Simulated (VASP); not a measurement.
# YHg2 in VASP: density of states with RPBE

Aim: the density of states of YHg2 with RPBE.

Program: VASP 6.6.1. These are calculated values, not measurements. Logs are shortened: lines on timing, memory, paths and dates and some standing lists are left out, and cuts for length are marked.

### 1 The slab as given

The cell holds a slab with vacuum, 3 atoms: a = 4.865 Å, b = 4.943 Å, c = 15.643 Å, α = 90.00°, β = 90.00°, γ = 120.44°.

The cell was built by a generator and needn't be a form met in nature.

### 2 Density of states, RPBE

Input file POSCAR:

```
YHg2
1.0
    4.8646820000      0.0000000000      0.0000000000
   -2.5042080000      4.2621980000      0.0000000000
    0.0000000000      0.0000000000     15.6427040000
Y Hg
1 2
Direct
    0.9941470000      0.0000410000      0.0605160000
    0.3378370000      0.6673180000      0.1753690000
    0.6438440000      0.3481990000      0.1738450000
```

Input file INCAR.step1:

```
SYSTEM = YHg2
  PREC = Accurate
  ENCUT = 520
  EDIFF = 1E-7
  ISMEAR = -1
  SIGMA = 0.1
  LREAL = .FALSE.
  LASPH = .TRUE.
  NELM = 60
  ALGO = Fast
  ISIF = 2
  LWAVE = .FALSE.
  LCHARG = .TRUE.
  LMAXMIX = 4
  GGA = RP
  NBANDS = 24
```

Input file KPOINTS.step1:

```
Automatic mesh
0
Gamma
  4 4 1
  0 0.5 0
```

Input file INCAR.step2:

```
SYSTEM = YHg2
  PREC = Accurate
  ENCUT = 520
  EDIFF = 1E-7
  ISMEAR = 0
  SIGMA = 0.1
  LREAL = .FALSE.
  LASPH = .TRUE.
  NELM = 60
  ALGO = Fast
  ISIF = 2
  LWAVE = .FALSE.
  LCHARG = .FALSE.
  LMAXMIX = 4
  GGA = RP
  LORBIT = 11
  NBANDS = 24
  NEDOS = 1001
  ICHARG = 11
```

Input file KPOINTS.step2:

```
regular mesh
0
G
  6 6 1
  0 0 0
```

Potentials or basis: VASP PAW PBE potentials, release 64 (Y_sv, Hg).

Launch:

```
$ cat potpaw_PBE.64/Y_sv/POTCAR potpaw_PBE.64/Hg/POTCAR > POTCAR
$ cp INCAR.step1 INCAR
$ cp KPOINTS.step1 KPOINTS
$ mpirun -np 1 vasp_std > vasp.out
$ cp INCAR.step2 INCAR
$ cp KPOINTS.step2 KPOINTS
$ mpirun -np 1 vasp_std > vasp.out
```

OUTCAR:

```text
SYSTEM = YHg2
   PREC = Accurate
   ENCUT = 520
   EDIFF = 1E-7
   ISMEAR = 0
   LREAL = .FALSE.
   LASPH = .TRUE.
   NELM = 60
   ISIF = 2
   GGA = RP
   LORBIT = 11
   ICHARG = 11

 ion  position               nearest neighbor table
   1  0.994  0.000  0.061-   3 3.25   2 3.29   3 3.30   2 3.36   2 3.39   3 3.46
   2  0.338  0.667  0.175-   3 2.66   3 2.91   3 2.91   1 3.29   1 3.36   1 3.39
   3  0.644  0.348  0.174-   2 2.66   2 2.91   2 2.91   1 3.25   1 3.30   1 3.46

  LATTYP: Found a simple monoclinic cell.
 ALAT       =     4.8646820000
 B/A-ratio  =     3.2155655806
 C/A-ratio  =     1.0015419747
 COS(beta)  =    -0.4844797281

  Lattice vectors:

 A1 = (   4.8646820000,   0.0000000000,   0.0000000000)
 A2 = (   0.0000000000,   0.0000000000,  15.6427040000)
 A3 = (  -2.3604740000,  -4.2621980000,   0.0000000000)

Analysis of symmetry for initial positions (statically):
=====================================================================
 Subroutine PRICEL returns:
 Original cell was already a primitive cell.

 Routine SETGRP: Setting up the symmetry group for a
 simple monoclinic supercell.

 Subroutine GETGRP returns: Found  1 space group operations
 (whereof  1 operations were pure point group operations)
 out of a pool of  4 trial point group operations.

The static configuration has the point symmetry C_1 .

Analysis of symmetry for dynamics (positions and initial velocities):
=====================================================================
 Subroutine PRICEL returns:
 Original cell was already a primitive cell.

 Routine SETGRP: Setting up the symmetry group for a
 simple monoclinic supercell.

 Subroutine GETGRP returns: Found  1 space group operations
 (whereof  1 operations were pure point group operations)
 out of a pool of  4 trial point group operations.

The dynamic configuration has the point symmetry C_1 .

 Subroutine INISYM returns: Found  1 space group operations
 (whereof  1 operations are pure point group operations),
 and found     1 'primitive' translations

----------------------------------------------------------------------------------------

                                     Primitive cell

[... 90 lines left out ...]
   NSW    =      0    number of steps for IOM
   IBRION =     -1    ionic relax: 0-MD 1-quasi-New 2-CG
   NFREE  =      0    steps in history (QN), initial steepest desc. (CG)
   ISIF   =      2    stress and relaxation
   ISYM   =      2    0-nonsym 1-usesym 2-fastsym
   POTIM  = 0.5000    time-step for ionic-motion
   TEBEG  =    0.0;   TEEND  =   0.0 temperature during run
   PSTRESS=    0.0 pullay stress
   NELECT =      35.0000    total number of electrons
   NUPDOWN=      -1.0000    fix difference up-down
   EMIN   =  10.00;   EMAX   =-10.00  energy-range for DOS
   EFERMI =   0.00;   METHOD = LEGACY
   ISMEAR =     0;   SIGMA  =   0.10  broadening in eV -4-tet -1-fermi 0-gaus
   EFERMI_NEDOS =   21; number of points for ismear=-14 and -15
   IALGO  =     68    algorithm
   IMIX   =      4    mixing-type and parameters
     AMIX     =   0.40;   BMIX     =  1.00
     AMIX_MAG =   1.60;   BMIX_MAG =  1.00
  volume/ion in A,a.u.               =     108.11       729.58
  Fermi-wavevector in a.u.,A,eV,Ry     =   0.779407  1.472865  8.265199  0.607475
  Thomas-Fermi vector in A             =   1.882504
   LORBIT       =     11    0 simple, 1 ext, 2 COOP (PROOUT), +10 PAW based schemes
   GGA     = RP    functional components
   LHFCALC =     F    Hartree Fock is set to
   AEXX    =    0.0000 exact exchange contribution
   IVDW    =     0    specifies the selected vdW correction
   LEPSILON=     F    determine dielectric tensor
   LRPA    =     F    only Hartree local field effects (RPA)
 non-spin polarized calculation
 RMM-DIIS sequential band-by-band and
 Gauss-broadening in eV      SIGMA  =   0.10
  energy-cutoff  :      520.00
  volume of cell :      324.34
 maximum number of plane-waves:      8770

 number of electron      35.0000001 magnetization

 Free energy of the ion-electron system (eV)
  ---------------------------------------------------
  ext. energy  EPLUGINS =         0.00000000
  ---------------------------------------------------
  free energy    TOTEN  =        -4.33329001 eV

  energy without entropy =       -4.30391391  energy(sigma->0) =       -4.31860196

 E-fermi :  -1.5942     XC(G=0):  -3.6838

 val. band max:       -1.5954342437   @ k =   0.0000   0.3333   0.0000
 cond. band min:      -1.5076749152   @ k =   0.5000   0.5000   0.0000
 fundamental gap:      0.0877593285
 Fermi energy:        -1.5941659272

 k-point     1 :       0.0000    0.0000    0.0000
  band No.  band energies     occupation
      1     -46.3012      2.00000
      2     -26.2511      2.00000
      3     -26.1952      2.00000
      4     -26.1683      2.00000
      5     -10.0086      2.00000
      6      -9.2847      2.00000
[... 529 lines left out ...]
     23       0.0638      0.00000
     24       0.7363      0.00000

------------------------ aborting loop because EDIFF is reached ----------------------------------------

  FORCE on cell =-STRESS in cart. coord.  units (eV):
  Direction    XX          YY          ZZ          XY          YZ          ZX
  --------------------------------------------------------------------------------------
  -------------------------------------------------------------------------------------
  Total       -0.1169173     -0.7989714     -1.5259596     -1.1867515     -0.0013735     -0.0184742
  in kB       -0.5775498     -3.9467710     -7.5379582     -5.8623327     -0.0067850     -0.0912593
  external PRESSURE =      -4.0207597 kB  Pullay stress =       0.0000000 kB

 VOLUME and BASIS-vectors are now :
 -----------------------------------------------------------------------------
  energy-cutoff  :      520.00
  volume of cell :      324.34
      direct lattice vectors                 reciprocal lattice vectors
     4.864682000  0.000000000  0.000000000     0.205563282  0.120776467  0.000000000
    -2.504208000  4.262198000  0.000000000     0.000000000  0.234620729  0.000000000
     0.000000000  0.000000000 15.642704000     0.000000000  0.000000000  0.063927566

 POSITION                                       TOTAL-FORCE (eV/Angst)
 -----------------------------------------------------------------------------------
      4.83611      0.00017      0.94663         0.001994     -0.002595      0.945048
     -0.02763      2.84424      2.74325        -1.035263      0.592717     -0.463579
      2.26013      1.48409      2.71941         1.033269     -0.590122     -0.481470
 -----------------------------------------------------------------------------------
    total drift:                                0.000564     -0.000447      0.011033

  FREE ENERGIE OF THE ION-ELECTRON SYSTEM (eV)
  ---------------------------------------------------
  free  energy   TOTEN  =        -4.3332900093 eV

  energy  without entropy=       -4.3039139085  energy(sigma->0) =       -4.31860196

 total charge

# of ion       s       p       d       f       tot
--------------------------------------------------
    1        2.224   6.097   0.702   0.008   9.031
    2        0.865   0.371   9.294   0.000  10.530
    3        0.866   0.377   9.291   0.000  10.534
--------------------------------------------------
tot          3.955   6.845  19.286   0.008  30.095
```

Run time: 4 min. Hardware: 1 thread of Intel Xeon 6975P-C (Granite Rapids), shared host; peak memory 0.48 GiB.

What came out:

- Valence electrons inside the program's atomic spheres: Y 9.03; Hg 10.53

States per cell in windows of 1 eV (zero at the Fermi level; states under -8 eV left out):
```tsv
from (eV)	total	Hg2_d	Hg3_d	Y1_d	Hg2_s	Hg3_s	Y1_p
-8.0	7.57	3.29	3.44	0.02	0.04	0.04	0.02
-7.0	9.79	4.40	4.24	0.02	0.13	0.14	0.02
-6.0	1.46	0.29	0.29	0.01	0.19	0.19	0.02
-5.0	0.54	0.05	0.05	0.01	0.10	0.10	0.01
-4.0	0.79	0.04	0.04	0.04	0.13	0.13	0.02
-3.0	0.59	0.03	0.03	0.05	0.09	0.09	0.01
-2.0	1.03	0.02	0.02	0.08	0.04	0.04	0.02
-1.0	2.36	0.03	0.03	0.43	0.04	0.04	0.10
0.0	4.01	0.04	0.04	1.66	0.01	0.01	0.11
1.0	6.22	0.06	0.06	3.30	0.12	0.11	0.12
2.0	2.43	0.02	0.02	0.74	0.03	0.03	0.24
3.0	0.41	0.00	0.00	0.01	0.00	0.00	0.01
4.0	0.00	0.00	0.00	0.00	0.00	0.00	0.00
```

Caveat: the k mesh is coarse (spacing up to 0.37 Å⁻¹), so the values aren't converged; the PAW data sets were made with another functional, which shifts forces and pressure a little. Spin-orbit coupling is left out, which matters for the levels of Hg.
